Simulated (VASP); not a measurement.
# SrMg3 (Fm-3m) in VASP: single point with r2SCAN+D3(BJ)

Aim: the single point of SrMg3 with r2SCAN+D3(BJ).

All numbers are computed with VASP 6.6.1; they aren't measurements. Logs are shortened: lines on timing, memory, paths and dates and some standing lists are left out, and cuts for length are marked.

### Step 1. The cell of the first run

The structure is cubic, space group Fm-3m (No. 225). The conventional cell has a = 7.626 Å, b = 7.626 Å, c = 7.626 Å, α = 90.00°, β = 90.00°, γ = 90.00°. Sr (site symmetry m-3m) has 14 Mg at 3.30 to 3.81 Å within 4.3 Å. Within 4.3 Å of Mg (site symmetry m-3m) lie 8 Mg at 3.30 Å and 6 Sr at 3.81 Å. Within 4.3 Å of Mg (site symmetry -43m) lie 4 Sr at 3.30 Å and 10 Mg at 3.30 to 3.81 Å.

### Step 2. Single point, r2SCAN+D3(BJ)

Input file POSCAR:

```
SrMg3
1.0
    0.0000000000      3.8132410075      3.8132410075
    3.8132410075      0.0000000000      3.8132410075
    3.8132410075      3.8132410075      0.0000000000
Sr Mg
1 3
Direct
    0.0000000000      0.0000000000      0.0000000000
    0.5000000000      0.5000000000      0.5000000000
    0.2500000000      0.2500000000      0.2500000000
    0.7500000000      0.7500000000      0.7500000000
```

Input file INCAR.step1:

```
ALGO = Normal
EDIFF = 1E-5
ENCUT = 660
GGA = PE
GGA_COMPAT = F
ISMEAR = -1
LASPH = T
LCHARG = F
LREAL = F
LWAVE = T
NBANDS = 16
NELM = 120
PREC = Accurate
SIGMA = 0.05
```

Input file INCAR.step2:

```
ALGO = Normal
EDIFF = 1E-6
ENCUT = 660
GGA_COMPAT = F
ISIF = 2
ISMEAR = -1
ISTART = 1
IVDW = 12
LASPH = T
LCHARG = F
LMIXTAU = T
LREAL = F
LWAVE = F
METAGGA = R2SCAN
NBANDS = 16
NELM = 120
PREC = Accurate
SIGMA = 0.05
VDW_A1 = 0.49484001
VDW_A2 = 5.73083694
VDW_S6 = 1.0
VDW_S8 = 0.78981345
```

Input file KPOINTS:

```
k-points
0
Gamma
  6 6 6
```

Potentials or basis: VASP PAW PBE potentials, release 64 (Sr_sv, Mg).

The run is started by

```bash
> cat potpaw_PBE.64/Sr_sv/POTCAR potpaw_PBE.64/Mg/POTCAR > POTCAR
> cp INCAR.step1 INCAR
> mpirun -np 1 vasp_std > vasp.out
> cp INCAR.step2 INCAR
> mpirun -np 1 vasp_std > vasp.out
```

OUTCAR:

```text
EDIFF = 1E-6
   ENCUT = 660
   ISIF = 2
   ISMEAR = -1
   ISTART = 1
   IVDW = 12
   LASPH = T
   LREAL = F
   METAGGA = R2SCAN
   NELM = 120
   PREC = Accurate
 IVDW          = 12

 ion  position               nearest neighbor table
   1  0.000  0.000  0.000-   4 3.30   4 3.30   4 3.30   3 3.30   4 3.30   3 3.30   3 3.30   3 3.30
                             2 3.81   2 3.81   2 3.81   2 3.81   2 3.81   2 3.81
   2  0.500  0.500  0.500-   3 3.30   3 3.30   3 3.30   3 3.30   4 3.30   4 3.30   4 3.30   4 3.30
                             1 3.81   1 3.81   1 3.81   1 3.81   1 3.81   1 3.81
   3  0.250  0.250  0.250-   1 3.30   1 3.30   1 3.30   1 3.30   2 3.30   2 3.30   2 3.30   2 3.30

   4  0.750  0.750  0.750-   2 3.30   2 3.30   2 3.30   1 3.30   2 3.30   1 3.30   1 3.30   1 3.30

  LATTYP: Found a face centered cubic cell.
 ALAT       =     7.6264820150

  Lattice vectors:

 A1 = (   0.0000000000,   3.8132410075,   3.8132410075)
 A2 = (   3.8132410075,   0.0000000000,   3.8132410075)
 A3 = (   3.8132410075,   3.8132410075,   0.0000000000)

Analysis of symmetry for initial positions (statically):
=====================================================================
 Subroutine PRICEL returns:
 Original cell was already a primitive cell.

 Routine SETGRP: Setting up the symmetry group for a
 face centered cubic supercell.

 Subroutine GETGRP returns: Found 48 space group operations
 (whereof 48 operations were pure point group operations)
 out of a pool of 48 trial point group operations.

The static configuration has the point symmetry O_h .

Analysis of symmetry for dynamics (positions and initial velocities):
=====================================================================
 Subroutine PRICEL returns:
 Original cell was already a primitive cell.

 Routine SETGRP: Setting up the symmetry group for a
 face centered cubic supercell.

 Subroutine GETGRP returns: Found 48 space group operations
 (whereof 48 operations were pure point group operations)
 out of a pool of 48 trial point group operations.

The dynamic configuration has the point symmetry O_h .

 Subroutine INISYM returns: Found 48 space group operations
 (whereof 48 operations are pure point group operations),
 and found     1 'primitive' translations

----------------------------------------------------------------------------------------

[... 87 lines left out ...]
   EDIFF  = 0.1E-05   stopping-criterion for ELM
   LREAL  =      F    real-space projection
   EDIFFG = 0.1E-04   stopping-criterion for IOM
   NSW    =      0    number of steps for IOM
   IBRION =     -1    ionic relax: 0-MD 1-quasi-New 2-CG
   NFREE  =      0    steps in history (QN), initial steepest desc. (CG)
   ISIF   =      2    stress and relaxation
   ISYM   =      2    0-nonsym 1-usesym 2-fastsym
   POTIM  = 0.5000    time-step for ionic-motion
   TEBEG  =    0.0;   TEEND  =   0.0 temperature during run
   PSTRESS=    0.0 pullay stress
   NELECT =      16.0000    total number of electrons
   NUPDOWN=      -1.0000    fix difference up-down
   EMIN   =  10.00;   EMAX   =-10.00  energy-range for DOS
   EFERMI =   0.00;   METHOD = LEGACY
   ISMEAR =    -1;   SIGMA  =   0.05  broadening in eV -4-tet -1-fermi 0-gaus
   EFERMI_NEDOS =   21; number of points for ismear=-14 and -15
   IALGO  =     38    algorithm
   IMIX   =      4    mixing-type and parameters
     AMIX     =   0.40;   BMIX     =  1.00
     AMIX_MAG =   1.60;   BMIX_MAG =  1.00
  volume/ion in A,a.u.               =      27.72       187.09
  Fermi-wavevector in a.u.,A,eV,Ry     =   0.858639  1.622592 10.031042  0.737261
  Thomas-Fermi vector in A             =   1.975874
   LORBIT       =      0    0 simple, 1 ext, 2 COOP (PROOUT), +10 PAW based schemes
   METAGGA = R2SCAN    functional components
   LHFCALC =     F    Hartree Fock is set to
   AEXX    =    0.0000 exact exchange contribution
   IVDW    =    12    specifies the selected vdW correction
   LEPSILON=     F    determine dielectric tensor
   LRPA    =     F    only Hartree local field effects (RPA)
 non-spin polarized calculation
  energy-cutoff  :      660.00
  volume of cell :      110.90
 maximum number of plane-waves:      4314
 NGX is ok and might be reduce to    48
   NGX = 23   NGY = 23   NGZ = 23

 number of electron      16.0000000 magnetization

 Free energy of the ion-electron system (eV)
  ---------------------------------------------------
  ext. energy  EPLUGINS =         0.00000000
  ---------------------------------------------------
  free energy    TOTEN  =       -27.61647416 eV

  energy without entropy =      -27.60276681  energy(sigma->0) =      -27.60962049

 E-fermi :   2.2523     XC(G=0):  -8.9113

 val. band max:        2.1561346241   @ k =   0.3333   0.0000   0.0000
 cond. band min:       2.3408957671   @ k =   0.1667   0.0000   0.0000
 fundamental gap:      0.1847611430
 Fermi energy:         2.2523492673

 k-point     1 :       0.0000    0.0000    0.0000
  band No.  band energies     occupation
      1     -34.6315      2.00000
      2     -16.0891      2.00000
      3     -16.0891      2.00000
      4     -16.0891      2.00000
      5      -3.7391      2.00000
      6       2.3435      0.27804
[... 281 lines left out ...]
      3     -16.1039      2.00000
      4     -16.0998      2.00000
      5      -0.8610      2.00000
      6      -0.7072      2.00000
[... 8 lines left out ...]
     15       8.2122      0.00000
     16       8.6816      0.00000

------------------------ aborting loop because EDIFF is reached ----------------------------------------

 Edisp (eV)   -0.51143

 E8    (eV) :    -0.1930

  FORCE on cell =-STRESS in cart. coord.  units (eV):
  Direction    XX          YY          ZZ          XY          YZ          ZX
  --------------------------------------------------------------------------------------
  -------------------------------------------------------------------------------------
  Total      -0.20098    -0.20098    -0.20098     0.00000     0.00000    -0.00000
  in kB      -2.90376    -2.90376    -2.90376     0.00000     0.00000    -0.00000
  external pressure =       -2.90 kB  Pullay stress =        0.00 kB

 VOLUME and BASIS-vectors are now :
 -----------------------------------------------------------------------------
  energy-cutoff  :      660.00
  volume of cell :      110.90
      direct lattice vectors                 reciprocal lattice vectors
     0.000000000  3.813241007  3.813241007    -0.131122056  0.131122056  0.131122056
     3.813241007  0.000000000  3.813241007     0.131122056 -0.131122056  0.131122056
     3.813241007  3.813241007  0.000000000     0.131122056  0.131122056 -0.131122056

 POSITION                                       TOTAL-FORCE (eV/Angst)
 -----------------------------------------------------------------------------------
      0.00000      0.00000      0.00000        -0.000000      0.000000     -0.000000
      3.81324      3.81324      3.81324        -0.000000      0.000000     -0.000000
      1.90662      1.90662      1.90662         0.000000      0.000000      0.000000
      5.71986      5.71986      5.71986        -0.000000     -0.000000     -0.000000
 -----------------------------------------------------------------------------------
    total drift:                                0.000000     -0.000000     -0.000000

  FREE ENERGIE OF THE ION-ELECTRON SYSTEM (eV)
  ---------------------------------------------------
  free  energy   TOTEN  =       -28.1279089466 eV

  energy  without entropy=      -28.1142016010  energy(sigma->0) =      -28.12105527
```

OUTCAR.step1:

```text
EDIFF = 1E-5
   ENCUT = 660
   GGA = PE
   ISMEAR = -1
   LASPH = T
[... 523 lines left out ...]
      0.00000      0.00000      0.00000         0.000000     -0.000000      0.000000
      3.81324      3.81324      3.81324         0.000000     -0.000000      0.000000
      1.90662      1.90662      1.90662        -0.000000     -0.000000     -0.000000
      5.71986      5.71986      5.71986         0.000000      0.000000      0.000000
 -----------------------------------------------------------------------------------
    total drift:                                0.000000     -0.000000     -0.000000

  FREE ENERGIE OF THE ION-ELECTRON SYSTEM (eV)
  ---------------------------------------------------
  free  energy   TOTEN  =        -6.2308573016 eV

  energy  without entropy=       -6.2109287484  energy(sigma->0) =       -6.22089302
```

OSZICAR.step1:

```text
N       E                     dE             d eps       ncg     rms          rms(c)
DAV:   1     0.551417850660E+02    0.55142E+02   -0.67699E+03   512   0.974E+02
DAV:   2    -0.305193707100E+01   -0.58194E+02   -0.54842E+02   672   0.157E+02
DAV:   3    -0.622293855907E+01   -0.31710E+01   -0.31348E+01   840   0.287E+01
DAV:   4    -0.629866284050E+01   -0.75724E-01   -0.75692E-01   640   0.455E+00
DAV:   5    -0.630091174984E+01   -0.22489E-02   -0.22488E-02   800   0.625E-01    0.190E+01
DAV:   6    -0.625356324419E+01    0.47349E-01   -0.49788E-02   760   0.139E+00    0.102E+01
DAV:   7    -0.623271920981E+01    0.20844E-01   -0.58251E-02   760   0.156E+00    0.698E-01
DAV:   8    -0.623081031159E+01    0.19089E-02   -0.43855E-03   680   0.422E-01    0.239E-01
DAV:   9    -0.623084898697E+01   -0.38675E-04   -0.39751E-04   736   0.106E-01    0.417E-02
DAV:  10    -0.623085730160E+01   -0.83146E-05   -0.39686E-05   728   0.355E-02
   1 F= -.62308573E+01 E0= -.62208930E+01  d E =-.199286E-01
```

Run time: 3 min. Hardware: 1 thread of Intel Xeon 8481C, shared host; peak memory 0.37 GiB.

What came out:

```yaml
Free_energy: -28.1279 eV
Pressure: -0.3 GPa
Band_gap_on_the_k_mesh: zero (bands 8 and 9 overlap by 0.99 eV)
Dispersion_energy_per_atom: -0.128 eV
```

Caveat: three body term missing; the PAW data sets were made with another functional, which shifts forces and pressure a little.

The gap in the log of VASP goes by the Fermi energy; the results here count the filled bands.